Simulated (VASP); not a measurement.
# A VASP study of PmCl (LDA): structure first, properties next, part 3 of 5

What structure does PmCl take at this level, and what are its properties? The cell is invented: it takes the structure of a Materials Project entry for PmI (space group 187 there), with some of its atoms replaced by other elements, volume scaled by an estimate. It may not be a known or stable phase. Left out of this account: 1 further run (relaxation: a spoilt try).

VASP 6.6.1, plane waves and PAW; the level of theory is named at each step.

Still holding for the runs below: Oxides and halides of Pm are often magnetic insulators, and a metal at this level, without U or exact exchange, may be an artefact.

Still holding for the runs below: The cell holds one magnetic atom, so no antiferromagnetic order fits into it. The k-mesh is coarse for a metal. Without U or exact exchange the f electrons of Pm come out too delocalised, which can shrink the cell and pin f bands at the Fermi level.

So far, moment of the cell, from the last line of the log (μB): step 3 (full relaxation (LDA)) 5.23; step 4 (second relaxation) 5.23. The relaxed cell has a = 3.538, c = 4.027 Å (conventional setting).

## Step 5: Single point with fields (LDA)

Level of this step: LDA, spin-polarised from a ferromagnetic start (one magnetic atom a cell); plane waves and PAW (Pm, Cl); invented cell (VASP).

The relaxed cell gets a fresh self-consistent run, on a basis set for its own volume, to fix the density and to check the remaining stress.

Input file INCAR:

```
SYSTEM = PmCl
PREC = Accurate
ENCUT = 450
EDIFF = 1E-06
NELM = 100
ISMEAR = -1
SIGMA = 0.05
LREAL = .FALSE.
ALGO = Normal
GGA = CA
ISPIN = 2
MAGMOM = 4 0
LMAXMIX = 6
LORBIT = 11
LWAVE = .FALSE.
LCHARG = .TRUE.
ISIF = 2
LELF = .TRUE.
LVHAR = .TRUE.
```

Input file POSCAR:

```
PmCl
1.0
    3.5380209137      0.0000000000      0.0000000000
   -1.7690104568      3.0640163969      0.0000000000
    0.0000000000      0.0000000000      4.0269619329
Pm Cl
1 1
Direct
    0.0000000000      0.0000000000      0.0000000000
    0.3333333300      0.6666666700      0.5000000000
```

Input file KPOINTS:

```
Automatic mesh
0
Gamma
7 7 6
0 0 0
```

The projector-augmented-wave data sets are Pm and Cl (PBE family, release 64).

Run with:

```sh
$ mpirun -np 1 vasp_std
```

Output:

```text
[... set-up lines as in an earlier step ...]
 entering main loop
       N       E                     dE             d eps       ncg     rms          rms(c)
DAV:   1     0.175446156244E+03    0.17545E+03   -0.91667E+03  2184   0.183E+03
DAV:   2     0.955203497450E+01   -0.16589E+03   -0.15661E+03  2714   0.278E+02
DAV:   3    -0.115178974435E+02   -0.21070E+02   -0.20545E+02  3063   0.125E+02
DAV:   4    -0.125851968640E+02   -0.10673E+01   -0.98995E+00  3428   0.247E+01
DAV:   5    -0.126367207086E+02   -0.51524E-01   -0.51179E-01  3408   0.479E+00    0.290E+01
DAV:   6    -0.160093690196E+02   -0.33726E+01   -0.17218E+01  3222   0.370E+01    0.180E+01
DAV:   7    -0.145661110549E+02    0.14433E+01   -0.22991E+01  3247   0.414E+01    0.251E+01
DAV:   8    -0.138460376069E+02    0.72007E+00   -0.14419E+00  3641   0.127E+01    0.104E+01
DAV:   9    -0.136897198755E+02    0.15632E+00   -0.11200E+00  3230   0.938E+00    0.301E+00
DAV:  10    -0.136722607679E+02    0.17459E-01   -0.43012E-02  3760   0.204E+00    0.177E+00
DAV:  11    -0.136760466084E+02   -0.37858E-02   -0.17565E-01  3372   0.209E+00    0.128E+00
DAV:  12    -0.136728144704E+02    0.32321E-02   -0.60480E-03  3342   0.555E-01    0.874E-01
DAV:  13    -0.136737857253E+02   -0.97125E-03   -0.42443E-02  3837   0.138E+00    0.397E-01
DAV:  14    -0.136736782692E+02    0.10746E-03   -0.58960E-03  3717   0.621E-01    0.369E-01
DAV:  15    -0.136734398571E+02    0.23841E-03   -0.23170E-03  3436   0.359E-01    0.972E-02
DAV:  16    -0.136734184245E+02    0.21433E-04   -0.96027E-05  3750   0.619E-02    0.685E-02
DAV:  17    -0.136734155520E+02    0.28724E-05   -0.29987E-04  3449   0.114E-01    0.945E-02
DAV:  18    -0.136734041182E+02    0.11434E-04   -0.18595E-04  3394   0.103E-01    0.448E-02
DAV:  19    -0.136733967934E+02    0.73247E-05   -0.83555E-05  3098   0.636E-02    0.239E-02
DAV:  20    -0.136733994808E+02   -0.26874E-05   -0.19381E-05  2481   0.325E-02    0.883E-03
DAV:  21    -0.136733990424E+02    0.43847E-06   -0.11770E-06  1427   0.989E-03
   1 F= -.13673399E+02 E0= -.13618922E+02  d E =-.108953E+00  mag=     5.2277
```

It took 39 s on 1 MPI rank of Intel Xeon Platinum 8375C at 2.90GHz (Ice Lake), shared host; peak memory 0.16 GiB.

Parts of OUTCAR (step 5):

```text
  LATTYP: Found a hexagonal cell.
 ALAT       =     3.5380209137
 C/A-ratio  =     1.1381961925

The static configuration has the point symmetry D_3h.

 Found     32 irreducible k-points:

   NELECT =      22.0000    total number of electrons

 E-fermi :   8.3759

 spin component 1
 k-point     1 :       0.0000    0.0000    0.0000
  band No.  band energies     occupation
    ...
     10       7.6748      1.00000
     11       8.1554      0.98798
     12       8.1554      0.98798
     13       8.2976      0.82710
     14       8.2976      0.82710
     15       8.3849      0.45508
     16       8.4045      0.36061
     17       9.2607      0.00000

 k-point     2 :       0.1429    0.0000    0.0000
  band No.  band energies     occupation
    ...
     10       7.7888      0.99999
     11       8.1462      0.98999
     12       8.1863      0.97795
     13       8.2337      0.94498
     14       8.3113      0.78422
     15       8.4052      0.35741
     16       8.4086      0.34182
     17       9.9296      0.00000

 k-point     3 :       0.2857    0.0000    0.0000
  band No.  band energies     occupation
    ...
     10       7.9299      0.99987
     11       8.1140      0.99471
     12       8.1276      0.99307
     13       8.2667      0.89869
     14       8.3756      0.50115
     15       8.4265      0.26655
     16       8.4604      0.15558
     17      10.1335      0.00000

 k-point     4 :       0.4286    0.0000    0.0000
  band No.  band energies     occupation
    ...
      9       6.5839      1.00000
     10       8.0552      0.99836
     11       8.1079      0.99532
     12       8.1341      0.99212
     13       8.3464      0.64339
     14       8.4140      0.31789
     15       8.4247      0.27371
     16       8.5044      0.07099
     17      10.8358      0.00000

  Total        0.0265838      0.0265838     -0.0006126      0.0000000     -0.0000000     -0.0000000
  in kB        0.9756599      0.9756601     -0.0224834      0.0000000     -0.0000000     -0.0000000
  external PRESSURE =       0.6429455 kB  Pullay stress =       0.0000000 kB

  energy-cutoff  :      450.00
  volume of cell :       43.65
      direct lattice vectors                 reciprocal lattice vectors
     3.538020914  0.000000000  0.000000000     0.282643892  0.163184505  0.000000000
    -1.769010457  3.064016397  0.000000000     0.000000000  0.326369011  0.000000000
     0.000000000  0.000000000  4.026961933     0.000000000  0.000000000  0.248326162

 POSITION                                       TOTAL-FORCE (eV/Angst)
 -----------------------------------------------------------------------------------
      0.00000      0.00000      0.00000         0.000000      0.000000      0.000000
     -0.00000      2.04268      2.01348        -0.000000     -0.000000      0.000000
 -----------------------------------------------------------------------------------
    total drift:                                0.000016     -0.000010     -0.000000

  FREE ENERGIE OF THE ION-ELECTRON SYSTEM (eV)
  ---------------------------------------------------
  free  energy   TOTEN  =       -13.6733990424 eV

  energy  without entropy=      -13.5644458416  energy(sigma->0) =      -13.61892244

[... 8 parts as in an earlier step ...]

[... 9 further parts left out ...]
```

With spin, VASP writes an ELF for each channel.

This step gave:

- SCF cycles: 21
- pressure: 0.06429 GPa

Valence electrons inside each PAW sphere by angular momentum. Sphere charges, by row:

| atom | s (e) | p (e) | d (e) | f (e) | tot (e) |
| --- | --- | --- | --- | --- | --- |
| Pm1 | 1.996 | 5.515 | 0.543 | 4.502 | 12.55 |
| Cl2 | 1.577 | 3.497 | 0 | 0 | 5.073 |

Spin density in the ac plane at fractional y = 0.000, with atoms of Pm within 0.2 Å of it.

Ten even steps from '_' (0.0 e/Å³) to '@' (6.9 e/Å³), each cell a mean:
```
%%++::__________________--**
--::..__________________..--
____________________________
____________________________
____________________________
____________________________
____________________________
____________________________
____________________________
____________________________
____________________________
____________________________
::..____________________..::
##++::__________________::++
@@##--________________..==%%
```
Columns run along a (3.5 Å), rows up along c (4.0 Å). Atoms in or near the plane, at fractional coordinates: Pm at (0.00, 0.00).

ELF of down spins in the ac plane at fractional y = 0.000, with atoms of Pm within 0.2 Å of it. It is the smooth field of the valence electrons, not physical close to the nuclei.

Ten even steps from '_' (0.06) to '@' (0.89), each cell a mean:
```
++##@@@@**::______--##@@@@**
@@@@@@%%==..______..++@@@@@@
@@@@%%++..__________::**%%@@
##**==..__..::--::____..==##
::::____..--++**++--____..::
______..==**%%%%##**--..____
______::**%%%%%%%%##++::____
______--**%%%%%%%%##++::____
______..++##%%%%%%**==..____
..______::++**##**==..______
**++--____..----::..__..--**
@@@@##--______..____..++%%@@
@@@@@@##--________..==%%@@@@
**%%@@@@**::______::##@@@@##
::++@@@@##--______--%%@@%%==
```
Columns run along a (3.5 Å), rows up along c (4.0 Å). Atoms in or near the plane, at fractional coordinates: Pm at (0.00, 0.00).

Electrostatic potential energy in the ac plane at fractional y = 0.000, with atoms of Pm within 0.2 Å of it. With pseudopotentials it is smooth inside the atoms' cores, unlike the true potential.

Ten even steps from '0' (-62 eV) to '9' (0 eV), each cell a mean:
```
00257999987410
12368999997531
44679999998754
77899999999887
89999999999999
99999999999999
99999999999999
99999999999999
99999999999999
99999999999999
78899999999988
55789999999865
22468999998642
00257999997410
00147999986310
```
Columns run along a (3.5 Å; values clipped at the 3rd and 97th percentile), rows up along c (4.0 Å). Atoms in or near the plane, at fractional coordinates: Pm at (0.00, 0.00).

In this run the pressure is 0.06 GPa, small enough to go on.

## Step 6: Bands along the symmetry lines (LDA)

This step: LDA, spin-polarised from a ferromagnetic start; plane waves and PAW (Pm, Cl); invented cell (VASP 6.6.1).

Levels along the symmetry lines show where the bands peak and cross; KPOINTS_OPT computes them in the converged potential.

Input file INCAR:

```
SYSTEM = PmCl
PREC = Accurate
ENCUT = 450
EDIFF = 1E-06
NELM = 100
ISMEAR = -1
SIGMA = 0.05
LREAL = .FALSE.
ALGO = Normal
GGA = CA
ISPIN = 2
MAGMOM = 4.653 -0.024
LMAXMIX = 6
LORBIT = 11
LWAVE = .FALSE.
LCHARG = .FALSE.
```

POSCAR is that of step 5.

KPOINTS is that of step 5.

Input file KPOINTS_OPT:

```
Line mode
16
Line-mode
Reciprocal
  0.00000000   0.00000000   0.00000000 GAMMA
  0.50000000   0.00000000   0.00000000 M

  0.50000000   0.00000000   0.00000000 M
  0.33333333   0.33333333   0.00000000 K

  0.33333333   0.33333333   0.00000000 K
  0.00000000   0.00000000   0.00000000 GAMMA

  0.00000000   0.00000000   0.00000000 GAMMA
  0.00000000   0.00000000   0.50000000 A

  0.00000000   0.00000000   0.50000000 A
  0.50000000   0.00000000   0.50000000 L

  0.50000000   0.00000000   0.50000000 L
  0.33333333   0.33333333   0.50000000 H

  0.33333333   0.33333333   0.50000000 H
  0.00000000   0.00000000   0.50000000 A

  0.50000000   0.00000000   0.50000000 L
  0.50000000   0.00000000   0.00000000 M

  0.33333333   0.33333333   0.00000000 K
  0.33333333   0.33333333   0.50000000 H
```

Run with:

```sh
$ mpirun -np 1 vasp_std
```

Output:

```text
[... set-up lines as in an earlier step ...]
 entering main loop
       N       E                     dE             d eps       ncg     rms          rms(c)
DAV:   1     0.175745844472E+03    0.17575E+03   -0.88857E+03  2184   0.178E+03
DAV:   2     0.967977795750E+01   -0.16607E+03   -0.15643E+03  2698   0.278E+02
DAV:   3    -0.115334298920E+02   -0.21213E+02   -0.20678E+02  3055   0.126E+02
DAV:   4    -0.125938649260E+02   -0.10604E+01   -0.10133E+01  3411   0.252E+01
DAV:   5    -0.126560437069E+02   -0.62179E-01   -0.61653E-01  3469   0.494E+00    0.282E+01
DAV:   6    -0.149787744068E+02   -0.23227E+01   -0.86709E+00  3115   0.294E+01    0.151E+01
DAV:   7    -0.153936426158E+02   -0.41487E+00   -0.23964E+01  3314   0.414E+01    0.315E+01
DAV:   8    -0.139353886077E+02    0.14583E+01   -0.31968E+00  3564   0.180E+01    0.122E+01
DAV:   9    -0.136759889484E+02    0.25940E+00   -0.14271E+00  3415   0.104E+01    0.344E+00
DAV:  10    -0.136723041191E+02    0.36848E-02   -0.39394E-02  3642   0.186E+00    0.187E+00
DAV:  11    -0.136759232605E+02   -0.36191E-02   -0.21386E-01  3414   0.228E+00    0.150E+00
DAV:  12    -0.136731023068E+02    0.28210E-02   -0.69145E-03  3360   0.630E-01    0.855E-01
DAV:  13    -0.136735927640E+02   -0.49046E-03   -0.29539E-02  3678   0.107E+00    0.388E-01
DAV:  14    -0.136734476788E+02    0.14509E-03   -0.18034E-03  3688   0.354E-01    0.312E-01
DAV:  15    -0.136734568992E+02   -0.92204E-05   -0.29394E-03  3420   0.362E-01    0.124E-01
DAV:  16    -0.136734636891E+02   -0.67899E-05   -0.94781E-05  3791   0.773E-02    0.990E-02
DAV:  17    -0.136734051648E+02    0.58524E-04   -0.19787E-04  3387   0.768E-02    0.799E-02
DAV:  18    -0.136733976190E+02    0.75458E-05   -0.32380E-04  3469   0.121E-01    0.524E-02
DAV:  19    -0.136733936060E+02    0.40130E-05   -0.60800E-05  3213   0.580E-02    0.135E-02
DAV:  20    -0.136733993073E+02   -0.57013E-05   -0.24599E-05  2580   0.273E-02    0.120E-02
DAV:  21    -0.136733989600E+02    0.34734E-06   -0.19356E-06  1393   0.142E-02
   1 F= -.13673399E+02 E0= -.13618921E+02  d E =-.108957E+00  mag=     5.2279
 Start KPOINTS_OPT (optional k-point list driver)
k-point batch [1-32\144]
       N       E                     dE             ncg
DAV:   1     0.370973874064E+04   -0.13388E+05     2208
DAV:   2    -0.172210092471E+04   -0.54318E+04     2665
DAV:   3    -0.241004034554E+04   -0.68794E+03     2927
DAV:   4    -0.245869594710E+04   -0.48656E+02     3588
DAV:   5    -0.246092401788E+04   -0.22281E+01     3182
DAV:   6    -0.246104833618E+04   -0.12432E+00     3840
DAV:   7    -0.246105203029E+04   -0.36941E-02     3294
DAV:   8    -0.246105222548E+04   -0.19518E-03     3584
DAV:   9    -0.246105223663E+04   -0.11156E-04     2208
DAV:  10    -0.246105223777E+04   -0.11329E-05     2080
DAV:  11    -0.246105223794E+04   -0.17331E-06     1872
[...]
k-point batch [129-144\144]
       N       E                     dE             ncg
DAV:   1     0.137926154740E+05   -0.11311E+05     1128
DAV:   2     0.112824480388E+05   -0.25102E+04     1339
DAV:   3     0.109803184607E+05   -0.30213E+03     1578
DAV:   4     0.109600937518E+05   -0.20225E+02     1774
DAV:   5     0.109591962541E+05   -0.89750E+00     1648
DAV:   6     0.109591471491E+05   -0.49105E-01     1792
DAV:   7     0.109591461993E+05   -0.94980E-03     1680
DAV:   8     0.109591461495E+05   -0.49827E-04     1744
DAV:   9     0.109591461480E+05   -0.14491E-05     1160
DAV:  10     0.109591461479E+05   -0.13203E-06      856
```

Elapsed: 1.9 min, on 1 MPI rank; peak memory 0.19 GiB.

OUTCAR, selected parts (step 6):

```text
   NELECT =      22.0000    total number of electrons

 E-fermi :   8.3761

 spin component 1
 k-point     1 :       0.0000    0.0000    0.0000
  band No.  band energies     occupation
    ...
     10       7.6749      1.00000
     11       8.1556      0.98798
     12       8.1556      0.98798
     13       8.2980      0.82672
     14       8.2980      0.82671
     15       8.3850      0.45556
     16       8.4047      0.36066
     17       9.2608      0.00000

 k-point     2 :       0.1429    0.0000    0.0000
  band No.  band energies     occupation
    ...
     10       7.7890      0.99999
     11       8.1464      0.99000
     12       8.1865      0.97796
     13       8.2340      0.94493
     14       8.3117      0.78386
     15       8.4055      0.35708
     16       8.4088      0.34221
     17       9.9297      0.00000

  Total        0.0015107      0.0015107     -0.0243971      0.0000000      0.0000000      0.0000000
  in kB        0.0554445      0.0554445     -0.8954052      0.0000000      0.0000000      0.0000000
  external PRESSURE =      -0.2615054 kB  Pullay stress =       0.0000000 kB

 POSITION                                       TOTAL-FORCE (eV/Angst)
 -----------------------------------------------------------------------------------
      0.00000      0.00000      0.00000        -0.000000     -0.000000      0.000000
     -0.00000      2.04268      2.01348         0.000000      0.000000      0.000000
 -----------------------------------------------------------------------------------
    total drift:                                0.000016     -0.000010     -0.000000

  FREE ENERGIE OF THE ION-ELECTRON SYSTEM (eV)
  ---------------------------------------------------
  free  energy   TOTEN  =       -13.6733989600 eV

  energy  without entropy=      -13.5644424084  energy(sigma->0) =      -13.61892068

[... 10 parts as in an earlier step ...]

[... 13 further parts left out ...]
```

Spin-orbit coupling is off here; with elements this heavy it splits and shifts levels by tenths of an eV or more.

Numbers from this step:

```
pressure : -0.02615 GPa
```

Spin up. The electronic bands at the labelled points (eV, zero at the Fermi level; # counts the bands kept):

| point | #6 | #7 | #8 | #9 | #10 |
| --- | --- | --- | --- | --- | --- |
| Γ | -0.22 | -0.22 | -0.08 | -0.08 | 0.01 |
| 0.53 of the way | -0.25 | -0.25 | -0.12 | -0.01 | 0.05 |
| M | -0.27 | -0.23 | -0.02 | 0.03 | 0.05 |
| 0.53 of the way | -0.28 | -0.23 | 0.01 | 0.03 | 0.07 |
| K | -0.32 | -0.30 | 0.01 | 0.09 | 0.09 |
| 0.47 of the way | -0.26 | -0.25 | -0.09 | 0.01 | 0.05 |
| Γ | -0.22 | -0.22 | -0.08 | -0.08 | 0.01 |
| 0.47 of the way | -0.17 | -0.17 | 0.00 | 0.00 | 0.03 |
| A | -0.02 | -0.02 | 0.00 | 0.00 | 0.03 |
| 0.53 of the way | -0.26 | -0.17 | -0.06 | -0.02 | -0.01 |
| L | -0.33 | -0.19 | -0.02 | -0.02 | 0.00 |
| 0.47 of the way | -0.24 | -0.19 | -0.06 | -0.02 | 0.04 |
| H | -0.20 | -0.17 | -0.12 | -0.04 | 0.08 |
| 0.47 of the way | -0.26 | -0.18 | -0.10 | -0.02 | 0.00 |
| A | -0.02 | -0.02 | 0.00 | 0.00 | 0.03 |
| jump to L | -0.33 | -0.19 | -0.02 | -0.02 | 0.00 |
| 0.47 of the way | -0.33 | -0.21 | -0.03 | 0.00 | 0.05 |
| M | -0.27 | -0.23 | -0.02 | 0.03 | 0.05 |
| jump to K | -0.32 | -0.30 | 0.01 | 0.09 | 0.09 |
| 0.47 of the way | -0.28 | -0.15 | -0.06 | 0.03 | 0.09 |
| H | -0.20 | -0.17 | -0.12 | -0.04 | 0.08 |

Of the projections kept (Pm, Cl), the largest for each band there; the rest of the weight can lie on other orbitals:

| point | #6 | #7 | #8 | #9 | #10 |
| --- | --- | --- | --- | --- | --- |
| Γ | Pm 1.00 | Pm 1.00 | Pm 1.00 | Pm 1.00 | Pm 0.98 |
| M | Pm 1.00 | Pm 1.00 | Pm 1.00 | Pm 1.00 | Pm 1.00 |
| K | Pm 1.00 | Pm 1.00 | Pm 1.00 | Pm 1.00 | Pm 0.99 |
| Γ | Pm 1.00 | Pm 1.00 | Pm 1.00 | Pm 1.00 | Pm 0.98 |
| A | Pm 0.99 | Pm 0.99 | Pm 1.00 | Pm 1.00 | Pm 1.00 |
| L | Pm 1.00 | Pm 1.00 | Pm 1.00 | Pm 1.00 | Pm 1.00 |

Spin down. The electronic bands at the labelled points (eV, zero at the Fermi level; # counts the bands kept):

| point | #1 | #2 | #3 | #4 | #5 | #6 | #7 |
| --- | --- | --- | --- | --- | --- | --- | --- |
| Γ | -5.86 | -5.48 | -5.48 | -1.57 | 0.68 | 2.49 | 2.49 |
| 0.53 of the way | -7.00 | -6.47 | -5.55 | -0.53 | 1.36 | 2.42 | 2.58 |
| M | -7.89 | -6.93 | -5.63 | -1.10 | 2.11 | 2.47 | 2.65 |
| 0.53 of the way | -7.67 | -6.96 | -6.18 | -0.13 | 1.27 | 2.28 | 2.52 |
| K | -7.40 | -6.99 | -6.70 | 0.86 | 1.37 | 1.58 | 2.22 |
| 0.47 of the way | -7.13 | -6.59 | -5.79 | 0.21 | 0.73 | 2.04 | 2.59 |
| Γ | -5.86 | -5.48 | -5.48 | -1.57 | 0.68 | 2.49 | 2.49 |
| 0.47 of the way | -6.81 | -5.50 | -5.50 | -0.56 | 1.33 | 2.09 | 2.09 |
| A | -7.78 | -5.54 | -5.54 | 0.84 | 1.84 | 1.84 | 2.21 |
| 0.53 of the way | -7.03 | -6.46 | -5.98 | 0.23 | 1.73 | 2.40 | 2.53 |
| L | -7.08 | -6.66 | -6.28 | 0.37 | 1.68 | 2.60 | 2.68 |
| 0.47 of the way | -7.39 | -6.51 | -6.13 | 0.82 | 2.08 | 2.58 | 2.62 |
| H | -7.69 | -6.35 | -6.03 | 1.72 | 2.39 | 2.52 | 2.57 |
| 0.47 of the way | -6.85 | -6.77 | -5.98 | 0.42 | 1.96 | 2.24 | 2.64 |
| A | -7.78 | -5.54 | -5.54 | 0.84 | 1.84 | 1.84 | 2.21 |
| jump to L | -7.08 | -6.66 | -6.28 | 0.37 | 1.68 | 2.60 | 2.68 |
| 0.47 of the way | -7.69 | -6.46 | -6.00 | -0.31 | 1.26 | 2.53 | 2.66 |
| M | -7.89 | -6.93 | -5.63 | -1.10 | 2.11 | 2.47 | 2.65 |
| jump to K | -7.40 | -6.99 | -6.70 | 0.86 | 1.37 | 1.58 | 2.22 |
| 0.47 of the way | -7.18 | -6.80 | -6.70 | 1.37 | 1.99 | 2.03 | 2.39 |
| H | -7.69 | -6.35 | -6.03 | 1.72 | 2.39 | 2.52 | 2.57 |

Of the projections kept (Pm, Cl), the largest for each band there; the rest of the weight can lie on other orbitals:

| point | #1 | #2 | #3 | #4 | #5 | #6 | #7 |
| --- | --- | --- | --- | --- | --- | --- | --- |
| Γ | Cl 0.89 | Cl 0.95 | Cl 0.95 | Pm 0.97 | Pm 0.71 | Pm 0.99 | Pm 0.99 |
| M | Cl 0.91 | Cl 0.90 | Cl 0.94 | Pm 0.98 | Pm 0.98 | Pm 1.00 | Pm 1.00 |
| K | Cl 0.92 | Cl 0.90 | Cl 0.91 | Pm 1.00 | Pm 0.91 | Pm 0.98 | Pm 0.97 |
| Γ | Cl 0.89 | Cl 0.95 | Cl 0.95 | Pm 0.97 | Pm 0.71 | Pm 0.99 | Pm 0.99 |
| A | Cl 0.90 | Cl 0.96 | Cl 0.96 | Pm 0.74 | Pm 1.00 | Pm 1.00 | Pm 1.00 |
| L | Cl 0.86 | Cl 0.84 | Cl 0.93 | Pm 0.81 | Pm 0.90 | Pm 1.00 | Pm 1.00 |

The electronic bands as a text plot (rows in eV, shown from -7.9 to 2.6 only):

```
    2.4 |*************  *******  ********  *********** **********
    1.9 |     ***  *   ** *    *******    **    ******    ** **
    1.5 |    *   *  ***        **     ****  ***       ** *  *****
    1.1 | ***     *****  ***  *                *        *   **
    0.6 |*         *  ***   **   ****     **    ** ***
    0.2 |               *       *    *****        *   **
   -0.2 |         *      *     *                        *
   -0.7 |  ****  *                                       *
   -1.1 | *    **         *   *                           **
   -1.6 |*                 ***
   -2.0 |
   -2.4 |
   -2.9 |
   -3.3 |
   -3.7 |
   -4.2 |
   -4.6 |
   -5.1 |
   -5.5 |********        ***********                **    **
   -5.9 |***     *     ** ****     ****    **********   **      *
   -6.4 |  ***    ** **  **   *      * *********  *   ***      **
   -6.8 |   * ************     *      *****     **    *  ******
   -7.2 |    *      *  **       *   **   ***    * **  **    ***
   -7.7 |     ****** **          ***        ****    **  ****   **
         Γ      M   K       Γ     A      L   H      A|L   M|K   H
```

There is no gap at this level.

(Continued in part 4 of 5.)

[Lines on the potential files, build, host, timing and source positions are cut from VASP's logs without a mark.]

[Logs are printed without paths, hosts, clocks, repeated set-up lines and the standing remarks that a program may print on its own settings, such as how far it seeks lower states.]

[Hosts, paths, dates, database ids (printed as entryN), source tags and the programs' standing remarks are cut or masked in the printed files.]

[A measured line is paired with the nearest computed mode of its activity, which favours agreement.]

[In band tables of VASP the shares of atoms and orbitals are scaled to a sum of 1 inside the atoms' spheres.]
